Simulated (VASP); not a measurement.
All values below come from PBEsol GGA, VASP's PBE PAW potentials (set 64) (plane waves; VASP). For the first row: Numerical set-up: 520 eV cut-off, 8×8×8 Γ-centred mesh, Gaussian smearing of 0.050 eV, potentials Li_sv I.

| system | energy (eV/atom) |
|---|---|
| LiI (rock salt) | -3.0785 |
| Li atom | -0.2889 |
| I atom | -0.1704 |

Atoms are spin-polarised in a large box without symmetry, with the spin fixed by Hund's rule, and may not be in the lowest state of each functional; no zero-point energy is added.  Spin-orbit coupling is left out, which shifts such energies by up to tenths of an eV for the heavy elements here.

Question: What is the cohesive energy per atom of LiI?

Answer: The references average (1×(-0.2889) + 1×(-0.1704))/2 = -0.2296 eV, so the cohesive energy is -0.2296 − (-3.0785) = 2.849 eV/atom.
